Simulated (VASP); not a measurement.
These are PBE GGA, VASP's PBE PAW potentials (set 64) (plane waves; VASP) values and carry that method's errors.

Input for VASP

**KPOINTS**
```
kpoints
0
gamma
1 1 1
```

INCAR:
```
! general
SYSTEM     = Hf32O63
PREC       = Normal
ENCUT      = 400
LREAL      = Auto
LASPH      = T
ISYM       = 0
NELECT     = 505.0

! electronic loop
EDIFF      = 1E-6
NELM       = 100
NELMIN     = 4
ALGO       = Fast
LMAXMIX    = 6

! smearing
ISMEAR     = 0
SIGMA      = 0.05

! functional
GGA        = PE

! spin
ISPIN      = 2
NUPDOWN    = 1

! output
LWAVE      = T
LCHARG     = F
LORBIT     = 11

! other
LHYPERFINE = T
```

File POSCAR:
```
Hf32O63
1
   10.2706259136     0.0000000000    -0.0142666466
    0.0000000000    10.3806340934     0.0000000000
   -1.7810476476     0.0000000000    10.4743597843
Hf O
32 63
Direct
  0.1396293971   0.2272325595   0.3537194503
  0.3608183934   0.2706664150   0.1470579777
  0.3588887200   0.4834361065   0.3901550656
  0.1377791942   0.0210553036   0.1035249115
  0.1360793947   0.2288522362   0.8549502123
  0.3562097283   0.2638356851   0.6500185651
  0.3614104556   0.4792471743   0.8967864055
  0.1360168068   0.0199326036   0.6021049686
  0.1364200508   0.7291675726   0.3529363730
  0.3618209256   0.7718626012   0.1456368999
  0.3621745130   0.9767844044   0.3963893969
  0.1365784294   0.5218119580   0.1021370269
  0.1383395099   0.7292747394   0.8536561661
  0.3615068109   0.7706846342   0.6466522053
  0.3625009362   0.9777050540   0.8967973746
  0.1389351369   0.5222381128   0.6048631247
  0.6371202393   0.2285089870   0.3545639410
  0.8619346948   0.2703755658   0.1469747899
  0.8634133730   0.4769691652   0.3958956383
  0.6379525165   0.0227522737   0.1034696624
  0.6385230166   0.2304187010   0.8522493363
  0.8620142083   0.2707570494   0.6461121645
  0.8618188477   0.4784315181   0.8975496533
  0.6379506854   0.0214703967   0.6030304769
  0.6376349433   0.7272299732   0.3541652457
  0.8606011545   0.7713225139   0.1463242338
  0.8599550531   0.9784112899   0.3951954967
  0.6381088910   0.5207815060   0.1045372810
  0.6376076343   0.7275212930   0.8546002719
  0.8628303112   0.7734915486   0.6471955567
  0.8604881809   0.9782996544   0.8969114251
  0.6471034888   0.5251434996   0.6057788144
  0.2412486323   0.3707846445   0.4947348355
  0.2752612955   0.1290000062   0.0102421253
  0.2762316878   0.1208138154   0.2610640026
  0.2230233272   0.3793724822   0.2395299124
  0.0351118430   0.1655196441   0.1743911148
  0.4650624128   0.3350263640   0.3316400399
  0.4661260488   0.4130031404   0.0760709942
  0.0332714625   0.0842060061   0.4221739331
  0.2239514138   0.3713679154   0.9897994111
  0.2741983722   0.1259370301   0.5102450663
  0.2769476846   0.1226137127   0.7598449225
  0.2225187946   0.3782168521   0.7403508782
  0.0345077405   0.1650560646   0.6735810122
  0.4681399331   0.3424186566   0.8172826124
  0.0329807776   0.0843820925   0.9237764893
  0.2238990008   0.8694992355   0.4898850429
  0.2753478210   0.6291332658   0.0099569453
  0.2745669369   0.6219499120   0.2586109286
  0.2245287930   0.8784451145   0.2393437817
  0.0330750776   0.6656451948   0.1727789973
  0.4651848251   0.8316605970   0.3277694708
  0.4666502731   0.9152653669   0.0761330177
  0.0364043159   0.5822953092   0.4230864502
  0.2246141769   0.8716558237   0.9895690082
  0.2776941919   0.6270774443   0.5101435339
  0.2754176031   0.6213600537   0.7605562005
  0.2247926669   0.8794545517   0.7397744114
  0.0348280563   0.6662513930   0.6723567297
  0.4664461082   0.8342747219   0.8262785075
  0.4661832482   0.9149702409   0.5781264286
  0.0335861472   0.5844000997   0.9221677654
  0.7238222273   0.3721901923   0.4908609404
  0.7753759421   0.1288272991   0.0101878928
  0.7750250746   0.1211552407   0.2600249260
  0.7254448045   0.3777798242   0.2406354769
  0.5332848434   0.1660332544   0.1741780151
  0.9685050127   0.3344176334   0.3275806658
  0.9652753872   0.4152204864   0.0768680211
  0.5343556591   0.0819965239   0.4219235840
  0.7235621617   0.3708265185   0.9894583211
  0.7755027357   0.1289200598   0.5100069132
  0.7737601148   0.1217727131   0.7601271636
  0.7236917528   0.3802409528   0.7386578654
  0.5344625170   0.1725850122   0.6667229073
  0.9640361760   0.3333569956   0.8273747219
  0.9674641863   0.4144264542   0.5766682440
  0.5325018220   0.0878229864   0.9214385507
  0.7235917419   0.8710170257   0.4898919478
  0.7750562419   0.6281869100   0.0106919825
  0.7754573663   0.6206383872   0.2614765097
  0.7224600411   0.8783154123   0.2397911230
  0.5326628368   0.6626042336   0.1760291741
  0.9647745053   0.8338776841   0.3271489509
  0.9651659613   0.9154117175   0.0772366552
  0.5341475159   0.5805687824   0.4291513533
  0.7231734553   0.8710843910   0.9897976410
  0.7769084498   0.6291945986   0.5113539907
  0.7769533824   0.6225600499   0.7607312756
  0.7235367154   0.8786453019   0.7396584575
  0.5310131546   0.6572212964   0.6752090159
  0.9663930823   0.8355941163   0.8266252990
  0.9649112732   0.9160004900   0.5758993828
  0.5329385489   0.5860136089   0.9262203501
```

POTCAR, in this order: Hf O (PBE.64 set). Program: vasp_gam. Read from the step before: WAVECAR. The INCAR's line for the spin-polarised start is left out here.

The run wrote:

### OSZICAR
```
       N       E                     dE             d eps       ncg     rms          rms(c)
DAV:   1    -0.974381081918E+03   -0.97438E+03   -0.99690E-07   858   0.303E-03    0.804E-04
RMM:   2    -0.974381081922E+03   -0.40454E-08   -0.46618E-07   752   0.125E-03    0.750E-04
RMM:   3    -0.974381081903E+03    0.19514E-07   -0.25744E-08   401   0.385E-04    0.554E-04
RMM:   4    -0.974381081894E+03    0.90076E-08   -0.39368E-07   839   0.892E-04
   1 F= -.97438108E+03 E0= -.97438108E+03  d E =-.495510E-13  mag=     1.0000
```

OUTCAR:
```
------------------------ aborting loop because EDIFF is reached ----------------------------------------
  FORCE on cell =-STRESS in cart. coord.  units (eV):
  Direction    XX          YY          ZZ          XY          YZ          ZX
  --------------------------------------------------------------------------------------
  Total      -45.1670249    -46.2117630    -45.9622911      1.5941754      0.5320497     -1.3840104
  in kB      -64.8166194    -66.3158635    -65.9578607      2.2877101      0.7635142     -1.9861143
  external PRESSURE =     -65.6967812 kB  Pullay stress =       0.0000000 kB
  volume of cell :     1116.47
      direct lattice vectors                 reciprocal lattice vectors
    10.270625914  0.000000000 -0.014266647     0.097388052  0.000000000  0.016559748
     0.000000000 10.380634093  0.000000000     0.000000000  0.096333229  0.000000000
    -1.781047648  0.000000000 10.474359784     0.000132648  0.000000000  0.095493784
 POSITION                                       TOTAL-FORCE (eV/Angst)
 -----------------------------------------------------------------------------------
      0.80409      2.35882      3.70299         0.010734      0.003769      0.011876
      3.44391      2.80969      1.53519        -0.000701      0.013930     -0.005958
      2.99113      5.01837      4.08150         0.007456     -0.018398      0.011174
      1.23070      0.21857      1.08239        -0.014730      0.006685      0.003244
     -0.12509      2.37563      8.95311        -0.003361     -0.005509      0.007722
      2.50078      2.73878      6.80345         0.009984     -0.012094     -0.016216
      2.11469      4.97489      9.38811        -0.004226     -0.005237      0.003332
      0.32460      0.20691      6.30472         0.016367      0.009457     -0.008024
      0.77252      7.56922      3.69484        -0.002062      0.018606      0.015431
      3.45674      8.01242      1.52029        -0.002811      0.007618      0.003851
      3.01377     10.13964      4.14676         0.001583     -0.012115      0.018118
      1.22084      5.41674      1.06787         0.009711     -0.025871     -0.007488
     -0.09957      7.57033      8.93953         0.000940     -0.013142      0.014094
      2.56118      8.00020      6.76811         0.004509      0.006435     -0.010459
      2.12587     10.14920      9.38821         0.007422     -0.007443      0.008681
      0.34966      5.42116      6.33357        -0.003319     -0.003910     -0.008069
      5.91213      2.37207      3.70474         0.000005     -0.000528      0.006867
      8.59084      2.80667      1.52717        -0.002293      0.002122     -0.011358
      8.16269      4.95124      4.13444        -0.000149     -0.003436     -0.000379
      6.36789      0.23618      1.07468        -0.011602     -0.000811     -0.002038
      5.04013      2.39189      8.91766         0.012950      0.008824     -0.004050
      7.70267      2.81063      6.75531         0.011627     -0.017528     -0.002224
      7.25284      4.96642      9.38896         0.008830     -0.009295      0.001998
      5.47813      0.22288      6.30726        -0.025441     -0.008768      0.000878
      5.91812      7.54911      3.70056        -0.005324      0.021171      0.012215
      8.57830      8.00682      1.52037         0.006743      0.008642      0.008098
      8.12841     10.15653      4.12715         0.023204      0.010527      0.001441
      6.36759      5.40604      1.08586         0.005415     -0.009670      0.005662
      5.02655      7.55213      8.94229        -0.004950      0.008022     -0.006042
      7.70912      8.02933      6.76665        -0.006031      0.000717     -0.009418
      7.24031     10.15537      9.38230        -0.000870      0.016552      0.004763
      5.56724      5.45132      6.33591        -0.005829     -0.005339     -0.004686
      1.59663      3.84898      5.17859         0.007635      0.001493     -0.002010
      2.80886      1.33910      0.10335        -0.003018     -0.004097     -0.003967
      2.37210      1.25412      2.73054         0.002776      0.001617     -0.009952
      1.86397      3.93813      2.50574        -0.002691      0.003605     -0.001179
      0.05002      1.71820      1.82613        -0.007471     -0.004315     -0.009749
      4.18582      3.47779      3.46708        -0.002514     -0.002274      0.000794
      4.65192      4.28723      0.79014         0.012655      0.000814     -0.010660
     -0.41019      0.87411      4.42153        -0.002748     -0.004712     -0.001982
      0.53724      3.85503     10.36432         0.005201     -0.000323     -0.000490
      1.90742      1.30731      5.34058        -0.005517     -0.001631     -0.005413
      1.49111      1.27281      7.95494        -0.006113      0.009212      0.002463
      0.96681      3.92613      7.75153        -0.007456      0.002162      0.000287
     -0.84526      1.71339      7.05484        -0.003976      0.004230     -0.004629
      3.35247      3.55452      8.55383         0.011438      0.012442     -0.008873
     -1.30656      0.87594      9.67550         0.001830      0.006567     -0.010453
      1.42707      9.02595      5.12804         0.001710     -0.001746     -0.008686
      2.81026      6.53080      0.10036        -0.000883      0.001017      0.004290
      2.35938      6.45623      2.70487        -0.003229      0.004319     -0.007020
      1.87977      9.11882      2.50377         0.004382     -0.007017      0.002562
      0.03197      6.90982      1.80928        -0.000000     -0.001655     -0.000740
      4.19397      8.63316      3.42654        -0.000414      0.007234     -0.005043
      4.65719      9.50103      0.79079         0.008243     -0.000302     -0.001939
     -0.37964      6.04459      4.43104        -0.003087     -0.001299     -0.002311
      0.54446      9.04834     10.36190        -0.004258     -0.006358     -0.003051
      1.94350      6.50946      5.33947        -0.012609      0.000601      0.003176
      1.47412      6.45011      7.96241        -0.003855      0.002224     -0.005811
      0.99119      9.12930      7.74546        -0.006841     -0.001460     -0.000063
     -0.83979      6.91611      7.04201        -0.006801      0.005192      0.011483
      3.31905      8.66030      8.64808         0.002872      0.009939      0.000429
      3.75832      9.49797      6.04885        -0.003523     -0.001659     -0.009018
     -1.29747      6.06644      9.65864         0.004165      0.007152      0.007439
      6.55986      3.86357      5.13113        -0.000313     -0.004087      0.001905
      7.94545      1.33731      0.09565        -0.001535     -0.001883      0.001170
      7.49688      1.25767      2.71254         0.002008      0.000412     -0.001354
      7.02219      3.92159      2.51015        -0.000982      0.002544     -0.004132
      5.16695      1.72353      1.81680         0.003986     -0.015478     -0.000623
      9.36372      3.47147      3.41738         0.000043     -0.007335      0.002800
      9.77708      4.31025      0.79137        -0.001925     -0.002160      0.002128
      4.73670      0.85118      4.41176         0.000921      0.009303     -0.004696
      5.66916      3.84941     10.35362        -0.002712      0.003801     -0.000828
      7.05655      1.33827      5.33093         0.004138      0.009052      0.000988
      6.59318      1.26408      7.95081         0.002393     -0.000167      0.004307
      6.11718      3.94714      7.72664        -0.000160      0.003054      0.000182
      4.30180      1.79154      6.97587        -0.011461      0.001881      0.008860
      8.42766      3.46046      8.65247         0.008347      0.007381     -0.002310
      8.90939      4.30201      6.02643         0.000726     -0.001924      0.001270
      3.82800      0.91166      9.64388         0.000099      0.005415      0.007901
      6.55922      9.04171      5.12098        -0.002679     -0.009022     -0.004890
      7.94127      6.52098      0.10093        -0.001523      0.002730     -0.002784
      7.49873      6.44262      2.72774        -0.003920     -0.008274      0.002460
      6.99304      9.11747      2.50135        -0.001570     -0.004061      0.000813
      5.15726      6.87825      1.83619        -0.012344     -0.005174      0.005283
      9.32617      8.65618      3.41291         0.000947     -0.008012     -0.003623
      9.77530      9.50255      0.79523        -0.009491      0.000048     -0.003838
      4.72169      6.02667      4.48747        -0.004217     -0.001139      0.004932
      5.66457      9.04241     10.35718        -0.002343     -0.001652     -0.001952
      7.06859      6.53144      5.34502         0.001475     -0.000853      0.004513
      6.62490      6.46257      7.95709         0.001099      0.000740      0.003563
      6.11381      9.12090      7.73713         0.008451     -0.006314      0.002513
      4.25126      6.82237      7.06481         0.010012     -0.001328      0.008611
      8.45320      8.67400      8.64458        -0.009010     -0.004286     -0.000468
      8.88454      9.50867      6.01841         0.001162      0.001890      0.000278
      3.82397      6.08319      9.69396         0.000694      0.009943      0.004099
 -----------------------------------------------------------------------------------
...
```
(Selected blocks of OUTCAR.)

At this cut-off the stress carries a Pulay error, which pulls relaxed volumes low. The cell is charged, with a uniform compensating background.  The supercell is sampled at Γ alone, which is coarse: total energies, pressure and levels can be off, energies of defects by several tenths of an eV. The run has a spin-polarised start.

The cell is a supercell of monoclinic HfO2 (P2_1/c), the stable phase at ambient conditions, with one oxygen atom removed: vac_O8, charge +1.
